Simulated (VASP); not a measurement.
# LiF in VASP: single point with PBEsol

Aim: the single point of LiF with PBEsol.

Program: VASP 6.6.1. These are calculated values, not measurements. Logs are shortened: lines on timing, memory, paths and dates and some standing lists are left out, and cuts for length are marked.

### 1 The cell of the first run

The cell holds a slab with vacuum, 16 atoms: a = 2.850 Å, b = 4.030 Å, c = 27.974 Å, α = 90.00°, β = 90.00°, γ = 90.00°.

### 2 Single point, PBEsol

File INCAR:

```
SYSTEM = LiF
  PREC = Accurate
  ENCUT = 520
  EDIFF = 1E-6
  ISMEAR = 0
  SIGMA = 0.01
  LREAL = Auto
  LASPH = .TRUE.
  NELM = 80
  ALGO = Normal
  ISIF = 2
  LWAVE = .FALSE.
  LCHARG = .FALSE.
  LDIPOL = .TRUE.
  IDIPOL = 3
  DIPOL = 0.5 0.5 0.500
  GGA = PS
  NBANDS = 54
```

File KPOINTS:

```
Automatic mesh
0
G
  10 6 1
  0 0 0
```

File POSCAR:

```
LiF
1.0
    2.8496403300      0.0000000000      0.0000000000
    0.0000000000      4.0300000000      0.0000000000
    0.0000000000      0.0000000000     27.9737411486
Li F
8 8
Direct
    0.5000000000      0.5000000000      0.3291851648
    0.0000000000      0.0000000000      0.3701305460
    0.5000000000      0.5000000000      0.4256488318
    0.0000000000      0.0000000000      0.4738677694
    0.5000000000      0.5000000000      0.5261322309
    0.0000000000      0.0000000000      0.5743511683
    0.5000000000      0.5000000000      0.6298694544
    0.0000000000      0.0000000000      0.6708148351
    0.5000000000      0.0000000000      0.3246002440
    0.0000000000      0.5000000000      0.3726858119
    0.5000000000      0.0000000000      0.4244662458
    0.0000000000      0.5000000000      0.4746268847
    0.5000000000      0.0000000000      0.5253731148
    0.0000000000      0.5000000000      0.5755337540
    0.5000000000      0.0000000000      0.6273141881
    0.0000000000      0.5000000000      0.6753997561
```

Potentials or basis: VASP PAW PBE potentials, release 64 (Li_sv, F).

The run is started by

```console
cat potpaw_PBE.64/Li_sv/POTCAR potpaw_PBE.64/F/POTCAR > POTCAR
mpirun -np 1 vasp_std > vasp.out
```

OUTCAR:

```text
SYSTEM = LiF
   PREC = Accurate
   ENCUT = 520
   EDIFF = 1E-6
   ISMEAR = 0
   LREAL = Auto
   LASPH = .TRUE.
   NELM = 80
   ISIF = 2
   GGA = PS

 ion  position               nearest neighbor table
   1  0.500  0.500  0.329-  10 1.87  10 1.87   9 2.02   9 2.02
   2  0.000  0.000  0.370-   9 1.91   9 1.91  10 2.02  10 2.02  11 2.08  11 2.08
   3  0.500  0.500  0.426-  12 1.98  12 1.98  11 2.02  11 2.02  10 2.06  10 2.06
   4  0.000  0.000  0.474-  11 1.98  11 1.98  12 2.02  12 2.02  13 2.03  13 2.03
   5  0.500  0.500  0.526-  14 1.98  14 1.98  13 2.02  13 2.02  12 2.03  12 2.03
   6  0.000  0.000  0.574-  13 1.98  13 1.98  14 2.02  14 2.02  15 2.06  15 2.06
   7  0.500  0.500  0.630-  16 1.91  16 1.91  15 2.02  15 2.02  14 2.08  14 2.08
   8  0.000  0.000  0.671-  15 1.87  15 1.87  16 2.02  16 2.02
   9  0.500  0.000  0.325-   2 1.91   2 1.91   1 2.02   1 2.02
  10  0.000  0.500  0.373-   1 1.87   1 1.87   2 2.02   2 2.02   3 2.06   3 2.06
  11  0.500  0.000  0.424-   4 1.98   4 1.98   3 2.02   3 2.02   2 2.08   2 2.08
  12  0.000  0.500  0.475-   3 1.98   3 1.98   4 2.02   4 2.02   5 2.03   5 2.03
  13  0.500  0.000  0.525-   6 1.98   6 1.98   5 2.02   5 2.02   4 2.03   4 2.03
  14  0.000  0.500  0.576-   5 1.98   5 1.98   6 2.02   6 2.02   7 2.08   7 2.08
  15  0.500  0.000  0.627-   8 1.87   8 1.87   7 2.02   7 2.02   6 2.06   6 2.06
  16  0.000  0.500  0.675-   7 1.91   7 1.91   8 2.02   8 2.02

  LATTYP: Found a simple orthorhombic cell.
 ALAT       =     2.8496403300
 B/A-ratio  =     1.4142135615
 C/A-ratio  =     9.8165866247

  Lattice vectors:

 A1 = (   2.8496403300,   0.0000000000,   0.0000000000)
 A2 = (   0.0000000000,   4.0300000000,   0.0000000000)
 A3 = (   0.0000000000,   0.0000000000,  27.9737411486)

Analysis of symmetry for initial positions (statically):
=====================================================================
 Subroutine PRICEL returns:
 Original cell was already a primitive cell.

 Routine SETGRP: Setting up the symmetry group for a
 simple orthorhombic supercell.

 Subroutine GETGRP returns: Found  8 space group operations
 (whereof  4 operations were pure point group operations)
 out of a pool of  8 trial point group operations.

The static configuration has the point symmetry C_2v.
 The point group associated with its full space group is D_2h.

Analysis of symmetry for dynamics (positions and initial velocities):
=====================================================================
 Subroutine PRICEL returns:
 Original cell was already a primitive cell.

 Routine SETGRP: Setting up the symmetry group for a
 simple orthorhombic supercell.

 Subroutine GETGRP returns: Found  8 space group operations
 (whereof  4 operations were pure point group operations)
 out of a pool of  8 trial point group operations.

The dynamic configuration has the point symmetry C_2v.
 The point group associated with its full space group is D_2h.

 Subroutine INISYM returns: Found  8 space group operations
 (whereof  4 operations are pure point group operations),
 and found     1 'primitive' translations

----------------------------------------------------------------------------------------

                                     Primitive cell

  volume of cell :     321.2519

  direct lattice vectors                    reciprocal lattice vectors
     2.849640330  0.000000000  0.000000000     0.350921479  0.000000000  0.000000000
     0.000000000  4.030000000  0.000000000     0.000000000  0.248138958  0.000000000
     0.000000000  0.000000000 27.973741149     0.000000000  0.000000000  0.035747811

  length of vectors
     2.849640330  4.030000000 27.973741149     0.350921479  0.248138958  0.035747811

  position of ions in fractional coordinates (direct lattice)
     0.500000000  0.500000000  0.329185165
     0.000000000  0.000000000  0.370130546
     0.500000000  0.500000000  0.425648832
     0.000000000  0.000000000  0.473867769
     0.500000000  0.500000000  0.526132231
     0.000000000  0.000000000  0.574351168
[... 8 lines left out ...]
     0.500000000  0.000000000  0.627314188
     0.000000000  0.500000000  0.675399756

  ion indices of the primitive-cell ions
   primitive index   ion index
                 1           1
                 2           2
                 3           3
                 4           4
                 5           5
                 6           6
[... 8 lines left out ...]
                15          15
                16          16

----------------------------------------------------------------------------------------

 KPOINTS: Automatic mesh

Automatic generation of k-mesh.
 Grid dimensions read from file:
 generate k-points for:   10    6    1

 Generating k-lattice:

  Cartesian coordinates                     Fractional coordinates (reciprocal lattice)
     0.035092148  0.000000000  0.000000000     0.100000000  0.000000000  0.000000000
     0.000000000  0.041356493  0.000000000     0.000000000  0.166666667  0.000000000
     0.000000000  0.000000000  0.035747811     0.000000000  0.000000000  1.000000000

  Length of vectors
     0.035092148  0.041356493  0.035747811

  Shift w.r.t. Gamma in fractional coordinates (k-lattice)
     0.000000000  0.000000000  0.000000000

 Subroutine IBZKPT returns following result:
 ===========================================

 Found     24 irreducible k-points:

 Following reciprocal coordinates:
            Coordinates               Weight
  0.000000  0.000000  0.000000      1.000000
  0.100000  0.000000  0.000000      2.000000
  0.200000  0.000000  0.000000      2.000000
  0.300000  0.000000  0.000000      2.000000
  0.400000  0.000000  0.000000      2.000000
  0.500000  0.000000  0.000000      1.000000
[... 16 lines left out ...]
  0.400000  0.500000  0.000000      2.000000
  0.500000  0.500000  0.000000      1.000000
   k-points           NKPTS =     24   k-points in BZ     NKDIM =     24   number of bands    NBANDS=     54
   number of dos      NEDOS =    301   number of ions     NIONS =     16
   total plane-waves  NPLWV = 151200
   dimension x,y,z NGX =    24 NGY =   30 NGZ =  210
   dimension x,y,z NGXF=    48 NGYF=   60 NGZF=  420
   ions per type =               8   8
   NGX,Y,Z   is equivalent  to a cutoff of  14.00, 12.38, 12.48 a.u.
   NGXF,Y,Z  is equivalent  to a cutoff of  28.00, 24.75, 24.96 a.u.
 SYSTEM =  LiF
   PREC   = accura    normal or accurate (medium, high low for compatibility)
   ISTART =      0    job   : 0-new  1-cont  2-samecut
   ICHARG =      2    charge: 1-file 2-atom 10-const
   ISPIN  =      1    spin polarized calculation?
   LNONCOLLINEAR =      F non collinear calculations
   LSORBIT =      F    spin-orbit coupling
   LASPH  =      T    aspherical Exc in radial PAW
   ENCUT  =  520.0 eV  38.22 Ry    6.18 a.u.   5.30  7.49 52.01*2*pi/ulx,y,z
   NELM   =     80;   NELMIN=  2; NELMDL= -5     # of ELM steps
   EDIFF  = 0.1E-05   stopping-criterion for ELM
   LREAL  =      T    real-space projection
   EDIFFG = 0.1E-04   stopping-criterion for IOM
   NSW    =      0    number of steps for IOM
   IBRION =     -1    ionic relax: 0-MD 1-quasi-New 2-CG
   NFREE  =      0    steps in history (QN), initial steepest desc. (CG)
   ISIF   =      2    stress and relaxation
   ISYM   =      2    0-nonsym 1-usesym 2-fastsym
   POTIM  = 0.5000    time-step for ionic-motion
   TEBEG  =    0.0;   TEEND  =   0.0 temperature during run
   PSTRESS=    0.0 pullay stress
   NELECT =      80.0000    total number of electrons
   NUPDOWN=      -1.0000    fix difference up-down
   EMIN   =  10.00;   EMAX   =-10.00  energy-range for DOS
   EFERMI =   0.00;   METHOD = LEGACY
   ISMEAR =     0;   SIGMA  =   0.01  broadening in eV -4-tet -1-fermi 0-gaus
   EFERMI_NEDOS =   21; number of points for ismear=-14 and -15
   IALGO  =     38    algorithm
   IMIX   =      4    mixing-type and parameters
     AMIX     =   0.40;   BMIX     =  1.00
     AMIX_MAG =   1.60;   BMIX_MAG =  1.00
  volume/ion in A,a.u.               =      20.08       135.49
  Fermi-wavevector in a.u.,A,eV,Ry     =   1.029966  1.946354 14.433472  1.060830
  Thomas-Fermi vector in A             =   2.164040
   LORBIT       =      0    0 simple, 1 ext, 2 COOP (PROOUT), +10 PAW based schemes
   GGA     = PS    functional components
   LHFCALC =     F    Hartree Fock is set to
   AEXX    =    0.0000 exact exchange contribution
   IVDW    =     0    specifies the selected vdW correction
   LEPSILON=     F    determine dielectric tensor
   LRPA    =     F    only Hartree local field effects (RPA)
 non-spin polarized calculation
 Gauss-broadening in eV      SIGMA  =   0.01
  energy-cutoff  :      520.00
  volume of cell :      321.25
 maximum number of plane-waves:      8703
 NGX is ok and might be reduce to    24
   NGX = 11   NGY = 15   NGZ =105

 number of electron      79.9999959 magnetization

 dipolmoment           0.000000      0.000000      0.000000 electrons x Angstroem

 Free energy of the ion-electron system (eV)
  ---------------------------------------------------
  ext. energy  EPLUGINS =         0.00000000
  ---------------------------------------------------
  free energy    TOTEN  =       -77.62474872 eV

  energy without entropy =      -77.62474872  energy(sigma->0) =      -77.62474872

 E-fermi :  -4.3154     XC(G=0):  -4.5448

 val. band max:       -4.4435400738   @ k =   0.0000   0.0000   0.0000
 cond. band min:       1.8251926957   @ k =   0.0000   0.0000   0.0000
 fundamental gap:      6.2687327696
 Fermi energy:        -4.3153882022

 k-point     1 :       0.0000    0.0000    0.0000
  band No.  band energies     occupation
      1     -45.9843      2.00000
      2     -45.9842      2.00000
      3     -45.4018      2.00000
      4     -45.3969      2.00000
      5     -45.2644      2.00000
      6     -45.2317      2.00000
[... 44 lines left out ...]
     51       7.2501      0.00000
     52       7.8248      0.00000

 k-point     2 :       0.1000    0.0000    0.0000
  band No.  band energies     occupation
      1     -45.9822      2.00000
      2     -45.9822      2.00000
      3     -45.3992      2.00000
      4     -45.3947      2.00000
      5     -45.2621      2.00000
      6     -45.2308      2.00000
[... 44 lines left out ...]
     51       7.4817      0.00000
     52       8.0254      0.00000

 k-point     3 :       0.2000    0.0000    0.0000
  band No.  band energies     occupation
      1     -45.9769      2.00000
      2     -45.9769      2.00000
      3     -45.3926      2.00000
      4     -45.3891      2.00000
      5     -45.2558      2.00000
      6     -45.2289      2.00000
[... 44 lines left out ...]
     51       8.0588      0.00000
     52       8.5679      0.00000
[... 1046 lines left out ...]
 k-point    23 :       0.4000    0.5000    0.0000
  band No.  band energies     occupation
      1     -45.9638      2.00000
      2     -45.9638      2.00000
      3     -45.3755      2.00000
      4     -45.3755      2.00000
      5     -45.2322      2.00000
      6     -45.2322      2.00000
[... 44 lines left out ...]
     51       8.2938      0.00000
     52       8.2938      0.00000

 k-point    24 :       0.5000    0.5000    0.0000
  band No.  band energies     occupation
      1     -45.9618      2.00000
      2     -45.9618      2.00000
      3     -45.3736      2.00000
      4     -45.3736      2.00000
      5     -45.2303      2.00000
      6     -45.2303      2.00000
[... 44 lines left out ...]
     51       9.0326      0.00000
     52       9.0326      0.00000
 [bands above 52 left out]

------------------------ aborting loop because EDIFF is reached ----------------------------------------

 vacuum level on the upper side and lower side of the slab       (xc-potential included)        -0.204        -0.204

  FORCE on cell =-STRESS in cart. coord.  units (eV):
  Direction    XX          YY          ZZ          XY          YZ          ZX
  --------------------------------------------------------------------------------------
  -------------------------------------------------------------------------------------
  Total        1.5670517     -4.5237279     -0.1939244      0.0000000      0.0000000      0.0000000
  in kB        7.8153471    -22.5611590     -0.9671580      0.0000000      0.0000000      0.0000000
  external PRESSURE =      -5.2376566 kB  Pullay stress =       0.0000000 kB

 VOLUME and BASIS-vectors are now :
 -----------------------------------------------------------------------------
  energy-cutoff  :      520.00
  volume of cell :      321.25
      direct lattice vectors                 reciprocal lattice vectors
     2.849640330  0.000000000  0.000000000     0.350921479  0.000000000  0.000000000
     0.000000000  4.030000000  0.000000000     0.000000000  0.248138958  0.000000000
     0.000000000  0.000000000 27.973741149     0.000000000  0.000000000  0.035747811

 POSITION                                       TOTAL-FORCE (eV/Angst)
 -----------------------------------------------------------------------------------
      1.42482      2.01500      9.20854         0.000000      0.000000     -0.040455
      0.00000      0.00000     10.35394         0.000000      0.000000      0.023606
      1.42482      2.01500     11.90699         0.000000      0.000000     -0.009216
      0.00000      0.00000     13.25585         0.000000      0.000000      0.005768
      1.42482      2.01500     14.71789         0.000000      0.000000     -0.005768
      0.00000      0.00000     16.06675         0.000000      0.000000      0.009216
[... 8 lines left out ...]
      1.42482      0.00000     17.54832         0.000000      0.000000     -0.023237
      0.00000      2.01500     18.89346         0.000000      0.000000      0.016514
 -----------------------------------------------------------------------------------
    total drift:                                0.000000      0.000000      0.000030

  FREE ENERGIE OF THE ION-ELECTRON SYSTEM (eV)
  ---------------------------------------------------
  free  energy   TOTEN  =       -77.6247487213 eV

  energy  without entropy=      -77.6247487213  energy(sigma->0) =      -77.62474872

 vacuum level on the upper side and lower side of the slab         2.572         2.572
```

Run time: 9.1 min. Hardware: 1 thread of Intel Xeon Platinum 8559C (Emerald Rapids), shared host; peak memory 0.53 GiB.

Results:

| Property | Result |
| --- | --- |
| Free energy | -77.6247 eV |
| Largest force | 0.040 eV/Å |
| Band gap on the k mesh | 6.27 eV |

Forces on the atoms (eV/Å):
```
Li   0.000  0.000 -0.040
Li   0.000  0.000  0.024
Li   0.000  0.000 -0.009
Li   0.000  0.000  0.006
Li   0.000  0.000 -0.006
Li   0.000  0.000  0.009
Li   0.000  0.000 -0.024
Li   0.000  0.000  0.040
F    0.000  0.000 -0.017
F    0.000  0.000  0.023
F    0.000  0.000 -0.009
F    0.000  0.000  0.006
F    0.000  0.000 -0.006
F    0.000  0.000  0.009
F    0.000  0.000 -0.023
F    0.000  0.000  0.017
```

Caveat: the cutoff is under 1.25 times the usual one of these potentials, so pressure, stress and relaxed cells hold a basis-set (Pulay) error; the PAW data sets were made with another functional, which shifts forces and pressure a little.
